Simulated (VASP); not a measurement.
# GdP in VASP: a series of runs

The runs below take GdP through single point, with PBEsol.

Everything below comes from runs of VASP 6.6.1. Logs are shortened: lines on timing, memory, paths and dates and some standing lists are left out, and cuts for length are marked.

## 1. The cell of the first run

The structure is orthorhombic, space group Cmmm (No. 65). Conventional cell: a = 4.827 Å, b = 4.925 Å, c = 3.448 Å, α = 90.00°, β = 90.00°, γ = 90.00°. Gd (site symmetry mmm) has 8 P at 2.97 to 3.01 Å and 6 Gd at 3.45 Å within 3.9 Å. Within 3.9 Å of P (site symmetry mmm) lie 8 Gd at 2.97 to 3.01 Å and 6 P at 3.45 Å.

## 2. Single point, PBEsol, collinear spin, ferromagnetic start

File INCAR:

```
  ALGO = Normal
  EDIFF = 1E-7
  ENCUT = 520
  GGA = PS
  ISIF = 2
  ISMEAR = 0
  ISPIN = 2
  LASPH = T
  LCHARG = F
  LMAXMIX = 6
  LORBIT = 11
  LREAL = F
  LWAVE = F
  MAGMOM = 7.63 0
  NBANDS = 22
  NELM = 150
  PREC = Accurate
  SIGMA = 0.05
```

File KPOINTS:

```
k-points
0
Gamma
  10 10 10
```

File POSCAR:

```
GdP
1.0
    3.4476770047      0.0000000000     -0.0344767700
    0.0000000000      3.4476770047      0.0000000000
   -0.0344767700      0.0000000000      3.4476770047
Gd P
1 1
Direct
    0.0000000000      0.0000000000      0.0000000000
    0.5000000000      0.5000000000      0.5000000000
```

Potentials or basis: VASP PAW PBE potentials, release 64 (Gd, P).

Launch:

```bash
cat potpaw_PBE.64/Gd/POTCAR potpaw_PBE.64/P/POTCAR > POTCAR
mpirun -np 1 vasp_std > vasp.out
```

OUTCAR:

```text
EDIFF = 1E-7
   ENCUT = 520
   GGA = PS
   ISIF = 2
   ISMEAR = 0
   ISPIN = 2
   LASPH = T
   LORBIT = 11
   LREAL = F
   NELM = 150
   PREC = Accurate

 ion  position               nearest neighbor table
   1  0.000  0.000  0.000-   2 2.97   2 2.97   2 2.97   2 2.97   2 3.01   2 3.01   2 3.01   2 3.01

   2  0.500  0.500  0.500-   1 2.97   1 2.97   1 2.97   1 2.97   1 3.01   1 3.01   1 3.01   1 3.01

  LATTYP: Found a base centered orthorhombic cell.
 ALAT       =     4.8269940630
 B/A-ratio  =     1.0202020202
 C/A-ratio  =     0.7142492739

  Lattice vectors:

 A1 = (  -0.0344767700,   0.0000000000,   3.4476770047)
 A2 = (   3.4476770047,   0.0000000000,  -0.0344767700)
 A3 = (   0.0000000000,   3.4476770047,   0.0000000000)

Analysis of symmetry for initial positions (statically):
=====================================================================
 Subroutine PRICEL returns:
 Original cell was already a primitive cell.

 Routine SETGRP: Setting up the symmetry group for a
 base centered orthorhombic supercell.

 Subroutine GETGRP returns: Found  8 space group operations
 (whereof  8 operations were pure point group operations)
 out of a pool of  8 trial point group operations.

The static configuration has the point symmetry D_2h.

Analysis of symmetry for dynamics (positions and initial velocities):
=====================================================================
 Subroutine PRICEL returns:
 Original cell was already a primitive cell.

 Routine SETGRP: Setting up the symmetry group for a
 base centered orthorhombic supercell.

 Subroutine GETGRP returns: Found  8 space group operations
 (whereof  8 operations were pure point group operations)
 out of a pool of  8 trial point group operations.

The dynamic configuration has the point symmetry D_2h.

Analysis of structural, dynamic, and magnetic symmetry:
=====================================================================
 Subroutine PRICEL returns:
 Original cell was already a primitive cell.

 Routine SETGRP: Setting up the symmetry group for a
 base centered orthorhombic supercell.

 Subroutine GETGRP returns: Found  8 space group operations
 (whereof  8 operations were pure point group operations)
 out of a pool of  8 trial point group operations.

The overall configuration has the point symmetry D_2h.

 Subroutine INISYM returns: Found  8 space group operations
 (whereof  8 operations are pure point group operations),
 and found     1 'primitive' translations

----------------------------------------------------------------------------------------

                                     Primitive cell

  volume of cell :      40.9766

  direct lattice vectors                    reciprocal lattice vectors
     3.447677005  0.000000000 -0.034476770     0.290079381  0.000000000  0.002900794
     0.000000000  3.447677005  0.000000000     0.000000000  0.290050373  0.000000000
    -0.034476770  0.000000000  3.447677005     0.002900794  0.000000000  0.290079381

  length of vectors
     3.447849384  3.447677005  3.447849384     0.290093884  0.290050373  0.290093884

  position of ions in fractional coordinates (direct lattice)
     0.000000000  0.000000000  0.000000000
     0.500000000  0.500000000  0.500000000

  ion indices of the primitive-cell ions
   primitive index   ion index
                 1           1
                 2           2

----------------------------------------------------------------------------------------

 KPOINTS: k-points

Automatic generation of k-mesh.
 Grid dimensions read from file:
 generate k-points for:   10   10   10

 Generating k-lattice:

  Cartesian coordinates                     Fractional coordinates (reciprocal lattice)
     0.029007938  0.000000000  0.000290079     0.100000000  0.000000000  0.000000000
     0.000000000  0.029005037  0.000000000     0.000000000  0.100000000  0.000000000
     0.000290079  0.000000000  0.029007938     0.000000000  0.000000000  0.100000000

  Length of vectors
     0.029009388  0.029005037  0.029009388

  Shift w.r.t. Gamma in fractional coordinates (k-lattice)
     0.000000000  0.000000000  0.000000000

 Subroutine IBZKPT returns following result:
 ===========================================

 Found    186 irreducible k-points:

 Following reciprocal coordinates:
            Coordinates               Weight
  0.000000  0.000000  0.000000      1.000000
  0.100000  0.000000  0.000000      4.000000
  0.200000  0.000000  0.000000      4.000000
  0.300000  0.000000  0.000000      4.000000
  0.400000  0.000000  0.000000      4.000000
  0.500000  0.000000  0.000000      2.000000
[... 16 lines left out ...]
  0.400000  0.300000  0.000000      8.000000
  0.500000  0.300000  0.000000      4.000000
 [... further k-points ...]
   k-points           NKPTS =    186   k-points in BZ     NKDIM =    186   number of bands    NBANDS=     22
   number of dos      NEDOS =    301   number of ions     NIONS =      2
   total plane-waves  NPLWV =  21952
   dimension x,y,z NGX =    28 NGY =   28 NGZ =   28
   dimension x,y,z NGXF=    56 NGYF=   56 NGZF=   56
   ions per type =               1   1
   NGX,Y,Z   is equivalent  to a cutoff of  13.50, 13.50, 13.50 a.u.
   NGXF,Y,Z  is equivalent  to a cutoff of  27.00, 27.00, 27.00 a.u.
 SYSTEM =  unknown system
   PREC   = accura    normal or accurate (medium, high low for compatibility)
   ISTART =      0    job   : 0-new  1-cont  2-samecut
   ICHARG =      2    charge: 1-file 2-atom 10-const
   ISPIN  =      2    spin polarized calculation?
   LNONCOLLINEAR =      F non collinear calculations
   LSORBIT =      F    spin-orbit coupling
   LASPH  =      T    aspherical Exc in radial PAW
   ENCUT  =  520.0 eV  38.22 Ry    6.18 a.u.   6.41  6.41  6.41*2*pi/ulx,y,z
   NELM   =    150;   NELMIN=  2; NELMDL= -5     # of ELM steps
   EDIFF  = 0.1E-06   stopping-criterion for ELM
   LREAL  =      F    real-space projection
   EDIFFG = 0.1E-05   stopping-criterion for IOM
   NSW    =      0    number of steps for IOM
   IBRION =     -1    ionic relax: 0-MD 1-quasi-New 2-CG
   NFREE  =      0    steps in history (QN), initial steepest desc. (CG)
   ISIF   =      2    stress and relaxation
   ISYM   =      2    0-nonsym 1-usesym 2-fastsym
   POTIM  = 0.5000    time-step for ionic-motion
   TEBEG  =    0.0;   TEEND  =   0.0 temperature during run
   PSTRESS=    0.0 pullay stress
   NELECT =      23.0000    total number of electrons
   NUPDOWN=      -1.0000    fix difference up-down
   EMIN   =  10.00;   EMAX   =-10.00  energy-range for DOS
   EFERMI =   0.00;   METHOD = LEGACY
   ISMEAR =     0;   SIGMA  =   0.05  broadening in eV -4-tet -1-fermi 0-gaus
   EFERMI_NEDOS =   21; number of points for ismear=-14 and -15
   IALGO  =     38    algorithm
   IMIX   =      4    mixing-type and parameters
     AMIX     =   0.40;   BMIX     =  1.00
     AMIX_MAG =   1.60;   BMIX_MAG =  1.00
  volume/ion in A,a.u.               =      20.49       138.26
  Fermi-wavevector in a.u.,A,eV,Ry     =   1.350430  2.551942 24.812410  1.823661
  Thomas-Fermi vector in A             =   2.477935
   LORBIT       =     11    0 simple, 1 ext, 2 COOP (PROOUT), +10 PAW based schemes
   GGA     = PS    functional components
   LHFCALC =     F    Hartree Fock is set to
   AEXX    =    0.0000 exact exchange contribution
   IVDW    =     0    specifies the selected vdW correction
   LEPSILON=     F    determine dielectric tensor
   LRPA    =     F    only Hartree local field effects (RPA)
 spin polarized calculation
 Gauss-broadening in eV      SIGMA  =   0.05
  energy-cutoff  :      520.00
  volume of cell :       40.98
 maximum number of plane-waves:      1124
 NGX is ok and might be reduce to    28
   NGX = 13   NGY = 13   NGZ = 13

 number of electron      23.0000001 magnetization       6.9852828

 Free energy of the ion-electron system (eV)
  ---------------------------------------------------
  ext. energy  EPLUGINS =         0.00000000
  ---------------------------------------------------
  free energy    TOTEN  =       -20.17438943 eV

  energy without entropy =      -20.17280029  energy(sigma->0) =      -20.17359486

 E-fermi :   5.5589     XC(G=0): -11.2634

 val. band max:        5.5567101633   @ k =   0.4000   0.0000   0.3000
 cond. band min:       5.5645199414   @ k =   0.1000   0.3000   0.0000
 fundamental gap:      0.0078097781
 Fermi energy:         5.5589212355

 spin component 1

 k-point     1 :       0.0000    0.0000    0.0000
  band No.  band energies     occupation
      1     -39.2346      1.00000
      2     -16.4356      1.00000
      3     -16.4289      1.00000
      4     -16.4235      1.00000
      5      -5.6472      1.00000
      6       1.3295      1.00000
[... 14 lines left out ...]
     21      10.1422      0.00000
     22      15.7854      0.00000
[... 552 lines left out ...]
  band No.  band energies     occupation
      1     -39.1703      1.00000
      2     -17.0100      1.00000
      3     -16.7641      1.00000
      4     -16.3270      1.00000
      5      -3.8348      1.00000
      6       1.1614      1.00000
[... 14 lines left out ...]
     21      12.9858      0.00000
     22      14.4872      0.00000

 [... further k-points ...]

 spin component 2

 k-point     1 :       0.0000    0.0000    0.0000
  band No.  band energies     occupation
      1     -36.1500      1.00000
      2     -14.1960      1.00000
      3     -14.1860      1.00000
      4     -14.1772      1.00000
      5      -5.5876      1.00000
      6       5.0554      1.00000
[... 14 lines left out ...]
     21      11.0060      0.00000
     22      16.1785      0.00000
[... 552 lines left out ...]
  band No.  band energies     occupation
      1     -36.0689      1.00000
      2     -14.9035      1.00000
      3     -14.5933      1.00000
      4     -14.0538      1.00000
      5      -3.8119      1.00000
      6       1.8473      1.00000
[... 14 lines left out ...]
     21      14.0489      0.00000
     22      15.0551      0.00000

 [... further k-points ...]

------------------------ aborting loop because EDIFF is reached ----------------------------------------

  FORCE on cell =-STRESS in cart. coord.  units (eV):
  Direction    XX          YY          ZZ          XY          YZ          ZX
  --------------------------------------------------------------------------------------
  -------------------------------------------------------------------------------------
  Total        0.0153077      0.0481546      0.0153077      0.0000000      0.0000000     -0.2720078
  in kB        0.5985282      1.8828354      0.5985282      0.0000000      0.0000000    -10.6354457
  external PRESSURE =       1.0266306 kB  Pullay stress =       0.0000000 kB

 VOLUME and BASIS-vectors are now :
 -----------------------------------------------------------------------------
  energy-cutoff  :      520.00
  volume of cell :       40.98
      direct lattice vectors                 reciprocal lattice vectors
     3.447677005  0.000000000 -0.034476770     0.290079381  0.000000000  0.002900794
     0.000000000  3.447677005  0.000000000     0.000000000  0.290050373  0.000000000
    -0.034476770  0.000000000  3.447677005     0.002900794  0.000000000  0.290079381

 POSITION                                       TOTAL-FORCE (eV/Angst)
 -----------------------------------------------------------------------------------
      0.00000      0.00000      0.00000         0.000000      0.000000      0.000000
      1.70660      1.72384      1.70660        -0.000000      0.000000      0.000000
 -----------------------------------------------------------------------------------
    total drift:                               -0.000000      0.000000     -0.000000

  FREE ENERGIE OF THE ION-ELECTRON SYSTEM (eV)
  ---------------------------------------------------
  free  energy   TOTEN  =       -20.1743894328 eV

  energy  without entropy=      -20.1728002934  energy(sigma->0) =      -20.17359486

 total charge

# of ion       s       p       d       f       tot
--------------------------------------------------
    1        2.033   5.590   0.548   7.050  15.222
    2        1.035   1.481   0.000   0.000   2.516
--------------------------------------------------
tot          3.069   7.071   0.548   7.050  17.738

 magnetization (x)

# of ion       s       p       d       f       tot
--------------------------------------------------
    1        0.002  -0.068   0.108   6.737   6.780
    2       -0.004  -0.062   0.000   0.000  -0.066
--------------------------------------------------
tot         -0.001  -0.130   0.108   6.737   6.714
```

It took 12 min on 1 thread of AMD EPYC 9R14 (Zen 4), shared host; peak memory 0.37 GiB.

What came out:

| Quantity | Value |
| --- | --- |
| Free energy | -20.1744 eV |
| Pressure | 0.1 GPa |
| Band gap on the k mesh | zero (filled and empty bands overlap) |
| Net moment | 6.99 μB per cell |
| Site moments | Gd +6.78; P -0.07 μB |
| Valence electrons inside the program's atomic spheres | Gd 15.22; P 2.52 |

Caveat: the PAW data sets were made with another functional, which shifts forces and pressure a little; spin-orbit coupling is left out, which moves the levels of the heavy elements; a cell with one magnetic atom can't hold antiferromagnetic order, which such compounds often take; semilocal functionals describe open f shells poorly, which spoils levels, moments and volumes. The state reached can hang on the start; a lower one may exist.

(Continued in part 2 of 2.)

The gap in the log of VASP goes by the Fermi energy; the results here count the filled bands.